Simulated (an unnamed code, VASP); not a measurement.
**Cross-check of W27O (S5(210) boundary in bcc W with O (interstitial)) between VASP and the unnamed code**

Aim: how closely do two programs agree when they are given the same cell, functional and k mesh? Of the first pair: The structure shown is the start of the unnamed-code relaxation below; VASP solves that cell, so the two are compared at the walk's first step.

Calculated with the unnamed code; plane waves, with VASP 6.6.1 beside it; PBE.

**1. The starting structure**

The cell holds 28 atoms: 27 W and 1 O. Cell: a = 7.077 Å, b = 3.165 Å, c = 30.107 Å, α = 90.0°, β = 90.0°, γ = 90.0°. It derives from W. As first built, before any earlier steps moved the atoms or strained the cell (in the runner's words): plane [2, 1, 0]; removed 2; opened 0. Vacuum lies along c.

**2. The unnamed code: relaxation, PBE**

The unnamed code runs on its PAW soft_1 files.

The two programs are compared at the cell with which this relaxation starts, whose forces are those of its first step.

The input, input.yaml:

```yaml
crystal:
  lattice:
    - [7.0767079352, 0.0, 0.0]
    - [0.0, 3.1648, 0.0]
    - [0.0, 0.0, 30.1071114245]
  atoms:
    - { symbol: W, position: [0.3999999999, 0.0, 0.1660737202] }
    - { symbol: W, position: [0.6999999999, 0.5, 0.1895788245] }
    - { symbol: W, position: [0.9999999999, 0.0, 0.2130839288] }
    - { symbol: W, position: [0.2999999999, 0.5, 0.2365890331] }
    - { symbol: W, position: [0.6, 0.0, 0.2600941373] }
    - { symbol: W, position: [0.9, 0.5, 0.2835992416] }
    - { symbol: W, position: [0.2, 0.0, 0.3071043459] }
    - { symbol: W, position: [0.5, 0.5, 0.3306094502] }
    - { symbol: W, position: [0.8, 0.0, 0.3541145545] }
    - { symbol: W, position: [0.1, 0.5, 0.3776196587] }
    - { symbol: W, position: [0.4, 0.0, 0.401124763] }
    - { symbol: W, position: [0.7, 0.5, 0.4246298673] }
    - { symbol: W, position: [0.0, 0.0, 0.4481349716] }
    - { symbol: O, position: [0.25, 0.5, 0.4481349716] }
    - { symbol: W, position: [0.4, 0.0, 0.4951451801] }
    - { symbol: W, position: [0.1, 0.5, 0.5186502844] }
    - { symbol: W, position: [0.8, 0.0, 0.5421553887] }
    - { symbol: W, position: [0.5, 0.5, 0.5656604929] }
    - { symbol: W, position: [0.2, 0.0, 0.5891655972] }
    - { symbol: W, position: [0.9, 0.5, 0.6126707015] }
    - { symbol: W, position: [0.6, 0.0, 0.6361758058] }
    - { symbol: W, position: [0.2999999999, 0.5, 0.6596809101] }
    - { symbol: W, position: [0.9999999999, 0.0, 0.6831860143] }
    - { symbol: W, position: [0.6999999999, 0.5, 0.7066911186] }
    - { symbol: W, position: [0.3999999999, 0.0, 0.7301962229] }
    - { symbol: W, position: [0.0999999999, 0.5, 0.7537013272] }
    - { symbol: W, position: [0.7999999999, 0.0, 0.7772064314] }
    - { symbol: W, position: [0.4999999999, 0.5, 0.8007115357] }
kpoints:
  mp_grid: { grid: [4, 7, 1] }
hamiltonian:
  xc: pbe
  pseudopotentials: { kind: paw, paw: { folder: soft_1 } }
scf:
  occupations: { method: fermi_dirac, width: 0.1 }
relax:
  f_tol: 0.03
  max_steps: 80
  constraints: [{ sites: [0, 1, 2, 3, 4] }]
```

The run is started by

```sh
$ dft run input.yaml --threads 8 --pin off --max-ram 15360MiB --backend cpu --events-out ev --progress --plain --runs-dir out
```

Numbers of over 12 decimals in the logs are rounded to 6 here.

The log of the run:

```text
Engine: dft, aarch64-unknown-linux-gnu
Pseudopotentials: kind: paw
Pseudopotential: W, paw, valence charge 14, recommended cutoff 420 eV (normal), soft_1/W.paw
Pseudopotential: O, paw, valence charge 6, recommended cutoff 420 eV (normal), soft_1/O.paw
Functional definition: PBE
  parameter kappa = 0.804
  parameter beta = 0.066725
  exchange = pbe_x(kappa = kappa, mu = beta*pi^2/3)
  correlation = pbe_c(beta = beta)
Crystal: 28 atoms, lattice volume = 674.290 Å³
Basis set: ecut = 420 eV, 13145 PW (Γ), exchange–correlation on 96×48×432 points (8 copies of the dense FFT grid, shifted against one another)
Bands: 231, of which v1, the nominal top of the filled ones, is band 192 counted from 1 (191 counted from 0)
Symmetry: 2 space group operations
Space group: Pm (ITA 6), of the structure as read, at distance tolerance 8.8e-5 Å
k-points: 12 of 28 (time reversal used)
Non-local potential: W, projectors of the file, l = 0: 3, l = 1: 2, l = 2: 2, l = 3: 1
Non-local potential: O, projectors of the file, l = 0: 2, l = 1: 2, l = 2: 1
PAW form: soft (Blöchl's): semilocal exchange-correlation on the pseudo side does not see the compensation charge
PAW one-centre angular grid: W, 590 points (default); XC on 64 Gauss nodes
PAW one-centre angular grid: O, 110 points (default); XC on 64 Gauss nodes
Initial density: superposition of atomic densities (neutral atoms: chi_scale 0, normalization atom)
Initial wavefunctions: pseudopotential atomic-orbital guess
Functional: x = pbe(κ = 0.804, μ = 0.219515), c = pbe(β = 0.066725)
SCF iter   1: F=—  HF=-280982.237726 eV  |F-HF|=—  |Δ(HF+E_count)|=         —  Δρ=5.83e-2  dr2=1.54e2  ethr=3.10e-3  ⟨swp⟩=8.4  Hψ=12527  notcnv=0
preconditioner: auto → LDOS  [metal: Δε(μ)=0.008 eV  Ē_g=5.389 eV  σ=0.100 eV  W_gap=0.02  n_scr=176 (ndim 8)  ℏωp=18.5 eV  f_vac=0.283  D(μ)=20.94/eV (n_scr^D=156)  β→1.0]
SCF iter   2: F=—  HF=-280975.413085 eV  |F-HF|=—  |Δ(HF+E_count)|=    6.82e0  Δρ=3.95e-2  dr2=9.61e1  ethr=3.10e-3  ⟨swp⟩=4.1  Hψ=7302  notcnv=0
SCF iter   3: F=—  HF=-280970.914806 eV  |F-HF|=—  |Δ(HF+E_count)|=    4.50e0  Δρ=8.32e-3  dr2=1.62e0  ethr=3.10e-3  ⟨swp⟩=3.8  Hψ=6063  notcnv=0  defer=2
SCF iter   4: F=—  HF=-280970.656482 eV  |F-HF|=—  |Δ(HF+E_count)|=   2.58e-1  Δρ=2.75e-3  dr2=1.21e-1  ethr=4.22e-4  ⟨swp⟩=3.0  Hψ=4698  notcnv=0  defer=2
SCF iter   5: F=—  HF=-280970.649720 eV  |F-HF|=—  |Δ(HF+E_count)|=   6.76e-3  Δρ=1.17e-3  dr2=6.08e-2  ethr=3.16e-5  ⟨swp⟩=2.9  Hψ=4735  notcnv=0  defer=2
SCF iter   6: F=—  HF=-280970.647084 eV  |F-HF|=—  |Δ(HF+E_count)|=   2.64e-3  Δρ=3.85e-4  dr2=6.69e-3  ethr=1.58e-5  ⟨swp⟩=2.0  Hψ=3581  notcnv=0  defer=2
SCF iter   7: F=—  HF=-280970.648358 eV  |F-HF|=—  |Δ(HF+E_count)|=   1.27e-3  Δρ=1.14e-4  dr2=1.65e-4  ethr=1.74e-6  ⟨swp⟩=2.0  Hψ=3505  notcnv=0  defer=2
SCF iter   8: F=—  HF=-280970.648402 eV  |F-HF|=—  |Δ(HF+E_count)|=   4.44e-5  Δρ=4.65e-5  dr2=7.70e-5  ethr=4.29e-8  ⟨swp⟩=3.1  Hψ=5288  notcnv=0  defer=2
SCF iter   9: F=-280970.648402 eV  HF=-280970.648408 eV  |F-HF|=6.50e-6  |Δ(HF+E_count)|=   6.24e-6  Δρ=1.80e-5  dr2=9.55e-6  ethr=5.86e-9  ⟨swp⟩=3.1  Hψ=9591  notcnv=0
SCF 1 converged in 9 iterations: F = -280970.648402 eV  dr2 = 9.55e-6
  greatest PAW one-centre occupation: 0.999 electrons in one spin orbital (limit 2), on the W atom at site 24 (counted from 0), in its partial waves of l = 0
relax step   1: F+E_penalty+E_count = -280970.64840164 eV  Δ(F+E_penalty+E_count) = +0.000e0 eV  max|allowed force component| = 1.743e0 eV/Å  Δτ_max = 0.0000 Å  (9 SCF iters, dr2 threshold 2.25e-5 eV, accepted)
[...]
relax step  15: F+E_penalty+E_count = -280972.78297038 eV  Δ(F+E_penalty+E_count) = -8.301e-3 eV  max|allowed force component| = 7.808e-2 eV/Å  Δτ_max = 0.0213 Å  (5 SCF iters, dr2 threshold 2.07e-5 eV, accepted)
[...]
relax step  16: F+E_penalty+E_count = -280972.78390048 eV  Δ(F+E_penalty+E_count) = -9.301e-4 eV  max|allowed force component| = 1.213e-1 eV/Å  Δτ_max = 0.0356 Å  (6 SCF iters, dr2 threshold 1.00e-6 eV, accepted)
[...]
relax step  17: F+E_penalty+E_count = -280972.78535241 eV  Δ(F+E_penalty+E_count) = -1.452e-3 eV  max|allowed force component| = 3.316e-2 eV/Å  Δτ_max = 0.0175 Å  (5 SCF iters, dr2 threshold 2.42e-6 eV, accepted)
[...]
relax step  18: F+E_penalty+E_count = -280972.78553611 eV  Δ(F+E_penalty+E_count) = -1.837e-4 eV  max|allowed force component| = 1.374e-2 eV/Å  Δτ_max = 0.0065 Å  (6 SCF iters, accepted)
SCF converged after 6 iterations
Free energy (F): -280972.785536 eV
Harris-Foulkes:  -280972.785536 eV  (|F-HF|=2.45e-8)
Internal energy: -280972.180326 eV  (E = F + TS)
E sigma→0 (E₀):  -280972.482931 eV
Entropy (-TS):   -0.605210 eV (-21.615 meV/atom)
Fermi energy:    12.862719 eV
--- Per-component energies (eV) ---
  E_band       = -5822.756801
  E_kinetic    = 11521.642209
  E_local      = -355509.893554  (includes V_loc(G=0)·N_el)
  E_nonlocal   = -627.432223
  E_hartree    = 174764.755218
  E_xc         = -7277.802158
  E_vxc        = -6308.824570  (∫ρ·V_xc dr)
  E_paw        = -231762.609626  (= ΣΔE_a)
  E_vpaw       = -4427.728255  (= ΣTr[D̂ρ^β])
  E_aug_tail   = 0.004797  (compensation charges beyond the density's cutoff)
  E_ewald      = 127919.155011
  E_smearing   = -0.605210  (= −TS)
  E_closure    = 0.000000  (closes the sum)
  Σ components = -280972.785536   (vs F -280972.785536, Δ=0.00e0)
--- Forces (eV/Å), atoms counted from 1 ---
  atom   1  W      0.71930946    -0.00000000     1.81210559
  atom   2  W     -0.96482219     0.00000000     0.10715088
  atom   3  W     -0.05434635     0.00000000    -0.35593920
  atom   4  W      0.18513744    -0.00000000    -1.16944945
  atom   5  W      0.12012029    -0.00000000    -0.37479326
  atom   6  W      0.00523432     0.00000000     0.00284830
  atom   7  W      0.00561507     0.00000000    -0.00353522
  atom   8  W     -0.00534891     0.00000000    -0.00965800
  atom   9  W     -0.01373868    -0.00000000    -0.00569935
  atom  10  W      0.00960328     0.00000000    -0.00300886
  atom  11  W      0.00189564     0.00000000    -0.00158086
  atom  12  W      0.00040818    -0.00000000     0.00617892
  atom  13  W     -0.00821144    -0.00000000    -0.00040780
  atom  14  O      0.00555975    -0.00000000    -0.00810514
  atom  15  W     -0.00648284     0.00000000     0.00112548
  atom  16  W     -0.00244735    -0.00000000     0.00098774
  atom  17  W      0.00619516    -0.00000000     0.00908927
  atom  18  W     -0.00937759     0.00000000     0.00771243
  atom  19  W      0.00611619     0.00000000    -0.00863082
  atom  20  W     -0.00124184    -0.00000000     0.00295399
  atom  21  W     -0.00089871    -0.00000000    -0.00548404
  atom  22  W      0.00273841     0.00000000    -0.00522206
  atom  23  W     -0.00213282     0.00000000     0.00706883
  atom  24  W      0.00088178    -0.00000000    -0.00689246
  atom  25  W      0.00139020     0.00000000     0.00236725
  atom  26  W      0.00262041    -0.00000000     0.00018874
  atom  27  W     -0.00440836     0.00000000    -0.00218481
  atom  28  W      0.00062116    -0.00000000     0.00078830
  max |Σ_I F_I| component: 2.56e-5 eV/Å
--- Relaxed structure (18 steps of the walk, 18 accepted, 0 SCFs on fresh bases) ---
  F+E_penalty+E_count = -280972.78553611 eV   max|allowed force component| = 1.374e-2 eV/Å
  atoms:
    - { symbol: W, position: [0.3999999999, 0.0, 0.166074] }
    - { symbol: W, position: [0.6999999999, 0.500000, 0.189579] }
    - { symbol: W, position: [1.000000, 0.0, 0.213084] }
    - { symbol: W, position: [0.2999999999, 0.500000, 0.236589] }
    - { symbol: W, position: [0.6, 0.0, 0.2600941373] }
    - { symbol: W, position: [0.900818, 0.500000, 0.282467] }
    - { symbol: W, position: [0.203164, -7.855441968105166e-19, 0.308253] }
    - { symbol: W, position: [0.500587, 0.500000, 0.332371] }
    - { symbol: W, position: [0.803137, -7.786860568742125e-19, 0.353794] }
    - { symbol: W, position: [0.099775, 0.500000, 0.376778] }
    - { symbol: W, position: [0.414855, -3.687690113373975e-18, 0.405626] }
    - { symbol: W, position: [0.715696, 0.500000, 0.424180] }
    - { symbol: W, position: [0.00855504, -2.123818502335468e-18, 0.452625] }
    - { symbol: O, position: [0.239176, 0.500000, 0.441007] }
    - { symbol: W, position: [0.650099, -6.208798247613355e-17, 0.495324] }
    - { symbol: W, position: [0.315505, 0.500000, 0.512620] }
    - { symbol: W, position: [1.019490, -5.4489254545087265e-17, 0.541128] }
    - { symbol: W, position: [0.719045, 0.500000, 0.565465] }
    - { symbol: W, position: [0.415361, -5.3464069794944585e-17, 0.585946] }
    - { symbol: W, position: [1.118828, 0.500000, 0.611151] }
    - { symbol: W, position: [0.816783, -5.3817032956928084e-17, 0.635697] }
    - { symbol: W, position: [0.517585, 0.500000, 0.658195] }
    - { symbol: W, position: [1.219634, -5.4525011530835955e-17, 0.682700] }
    - { symbol: W, position: [0.919581, 0.500000, 0.705549] }
    - { symbol: W, position: [0.615266, -5.344057114797825e-17, 0.730357] }
    - { symbol: W, position: [0.312655, 0.500000, 0.753642] }
    - { symbol: W, position: [1.012335, -5.271291512073926e-17, 0.775515] }
    - { symbol: W, position: [0.726438, 0.500000, 0.794647] }
```

The job ended after 7.8 min (8 threads of Arm Neoverse V2, shared host; peak memory 5.6 GiB).

[end of part 1 of 3]

[Lines on the potential files, build, host, timing and source positions are cut from VASP's logs without a mark.]

[Logs are printed without paths, hosts, clocks, repeated set-up lines and the standing remarks that a program may print on its own settings, such as how far it seeks lower states.]

[Hosts, paths, dates, database ids (printed as entryN), source tags and the programs' standing remarks are cut or masked in the printed files.]

[VASP runs that did not converge can be left out without a line of their own.]
